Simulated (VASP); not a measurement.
Calculation: PBE GGA with D3 dispersion (zero damping), VASP's PBE PAW potentials (set 64) (plane waves; VASP 6.6.1).

Input for VASP

KPOINTS:
```
k-points along high-symmetry lines
10
Line-mode
Reciprocal
  0.000000   0.000000   0.000000 ! GAMMA
  0.500000   0.000000   0.000000 ! M

  0.500000   0.000000   0.000000 ! M
  0.333333   0.333333   0.000000 ! K

  0.333333   0.333333   0.000000 ! K
  0.000000   0.000000   0.000000 ! GAMMA

  0.000000   0.000000   0.000000 ! GAMMA
  0.000000   0.000000   0.500000 ! A

  0.000000   0.000000   0.500000 ! A
  0.500000   0.000000   0.500000 ! L

  0.500000   0.000000   0.500000 ! L
  0.333333   0.333333   0.500000 ! H

  0.333333   0.333333   0.500000 ! H
  0.000000   0.000000   0.500000 ! A

  0.500000   0.000000   0.500000 ! L
  0.500000   0.000000   0.000000 ! M

  0.333333   0.333333   0.500000 ! H
  0.333333   0.333333   0.000000 ! K
```

### INCAR
```
! general
SYSTEM =PtTe2
PREC   =Accurate
ENCUT  =520
LREAL  =.FALSE.   ! projection in real space or not
LASPH  =.TRUE.   ! aspherical one-centre terms
ICHARG =11

! electronic loop
EDIFF  =1E-7
NELM   =100   ! most electronic steps
ALGO   =Normal   ! blocked Davidson
LMAXMIX=6   ! l cut-off of mixed one-centre charges

! smearing
ISMEAR =0
SIGMA  =0.05

! functional
GGA    =PE
IVDW   =11   ! D3, zero damping

! output
LWAVE  =.FALSE.
LCHARG =.FALSE.
LORBIT =11   ! lm-projected
```

### POSCAR
```
PtTe2
1
    2.0354411554    -3.5254871085     0.0000000000
    2.0354411554     3.5254871085    -0.0000000000
    0.0000000000     0.0000000000     5.0317431693
Te Pt
2 1
Direct
  0.3333330000   0.6666670000   0.2686069014
  0.6666670000   0.3333330000   0.7313930986
  1.0000000000   0.0000000000   0.0000000000
```

POTCAR, in this order: Te Pt (PBE.64 set). Program: vasp_std. Read from the step before: CHGCAR.

What VASP printed:

OUTCAR:
```
 ion  position               nearest neighbor table
   1  0.333  0.667  0.269-   3 2.71   3 2.71   3 2.71   2 3.31   2 3.31   2 3.31   2 3.58   2 3.58
                             2 3.58
   2  0.667  0.333  0.731-   3 2.71   3 2.71   3 2.71   1 3.31   1 3.31   1 3.31   1 3.58   1 3.58
                             1 3.58
   3  0.000  0.000  0.000-   1 2.71   2 2.71   2 2.71   1 2.71   2 2.71   1 2.71
  LATTYP: Found a hexagonal cell.
 ALAT       =     4.0708819744
 C/A-ratio  =     1.2360326831
 Subroutine PRICEL returns:
 Original cell was already a primitive cell.
 Subroutine GETGRP returns: Found 12 space group operations
The static configuration has the point symmetry D_3d.
The dynamic configuration has the point symmetry D_3d.
 Subroutine INISYM returns: Found 12 space group operations
   k-points           NKPTS =     90   k-points in BZ     NKDIM =     90   number of bands    NBANDS=     15
   number of dos      NEDOS =    301   number of ions     NIONS =      3
   total plane-waves  NPLWV =  36000
   dimension x,y,z NGX =    30 NGY =   30 NGZ =   40
   dimension x,y,z NGXF=    60 NGYF=   60 NGZF=   80
   ions per type =               2   1
   PREC   = accura    normal or accurate (medium, high low for compatibility)
   ISTART =      0    job   : 0-new  1-cont  2-samecut
   ICHARG =     11    charge: 1-file 2-atom 10-const
   ISPIN  =      1    spin polarized calculation?
   LNONCOLLINEAR =      F non collinear calculations
   LSORBIT =      F    spin-orbit coupling
   INIWAV =      1    electr: 0-lowe 1-rand  2-diag
   ENCUT  =  520.0 eV  38.22 Ry    6.18 a.u.   7.57  7.57  9.36*2*pi/ulx,y,z
   NELM   =    100;   NELMIN=  2; NELMDL= -5     # of ELM steps
   EDIFF  = 0.1E-06   stopping-criterion for ELM
   LREAL  =      F    real-space projection
   NLSPLINE    = F    spline interpolate recip. space projectors
   LMAXMIX     =    6 max onsite mixed and CHGCAR
   VOSKOWN=      0    Vosko Wilk Nusair interpolation
   EDIFFG = 0.1E-05   stopping-criterion for IOM
   NSW    =      0    number of steps for IOM
   NBLOCK =      1;   KBLOCK =      1    inner block; outer block
   IBRION =     -1    ionic relax: 0-MD 1-quasi-New 2-CG
   NFREE  =      0    steps in history (QN), initial steepest desc. (CG)
...
```

File OSZICAR:
```
       N       E                     dE             d eps       ncg     rms          rms(c)
DAV:   1     0.110450951399E+03    0.11045E+03   -0.94593E+03  2700   0.125E+03
DAV:   2    -0.850580637588E+01   -0.11896E+03   -0.11595E+03  3444   0.218E+02
DAV:   3    -0.129516771439E+02   -0.44459E+01   -0.43885E+01  3365   0.442E+01
DAV:   4    -0.130101044714E+02   -0.58427E-01   -0.58404E-01  3564   0.550E+00
DAV:   5    -0.130110472333E+02   -0.94276E-03   -0.94274E-03  3422   0.602E-01
DAV:   6    -0.130110834963E+02   -0.36263E-04   -0.36262E-04  3788   0.927E-02
DAV:   7    -0.130110845672E+02   -0.10710E-05   -0.10716E-05  3294   0.131E-02
DAV:   8    -0.130110846155E+02   -0.48265E-07   -0.49019E-07  2930   0.244E-03
   1 F= -.14283449E+02 E0= -.14282198E+02  d E =-.250183E-02
```

OUTCAR:
```
 val. band max:        8.8455046773   @ k =   0.1481   0.1481   0.5000

 cond. band min:       8.8634146835   @ k =   0.0000   0.0000   0.2778



 k-point     1 :       0.0000    0.0000    0.0000
  band No.  band energies     occupation
      1      -5.2181      2.00000
      2      -1.5046      2.00000
      3       2.1804      2.00000
      4       3.2288      2.00000
      5       3.2288      2.00000
      6       5.2088      2.00000
      7       5.2088      2.00000
      8       6.2669      2.00000
      9       8.3733      2.00000
     10       8.3733      2.00000
     11       9.5714      0.00000
     12       9.5715      0.00000
     13      10.4967      0.00000
     14      11.4456      0.00000
     15      12.9971      0.00000

 k-point     2 :       0.0556    0.0000    0.0000
  band No.  band energies     occupation
      1      -5.1852      2.00000
      2      -1.5297      2.00000
      3       2.2192      2.00000
      4       3.2469      2.00000
      5       3.2634      2.00000
      6       5.1827      2.00000
      7       5.1927      2.00000
      8       6.2259      2.00000
      9       8.0781      2.00000
     10       8.2212      2.00000
     11       9.3492      0.00000
     12       9.7155      0.00000
     13      10.7231      0.00000
     14      11.6315      0.00000
     15      13.1821      0.00000

 k-point     3 :       0.1111    0.0000    0.0000
  band No.  band energies     occupation
      1      -5.0875      2.00000
      2      -1.6021      2.00000
      3       2.3338      2.00000
      4       3.3002      2.00000
      5       3.3628      2.00000
      6       5.0939      2.00000
      7       5.1480      2.00000
      8       6.0870      2.00000
      9       7.4899      2.00000
     10       7.8876      2.00000
     11       8.9542      0.00390
     12      10.0245      0.00000
     13      10.9042      0.00000
     14      12.1595      0.00000
     15      13.5181      0.00000

...
```

The density is held fixed in this step, so its total energy and stress have no physical meaning. Unless said otherwise, spin-orbit coupling is left out, though it shifts the bands of the heavy elements here.

The compound is PtTe2 in the 1T layered structure. It was relaxed first.
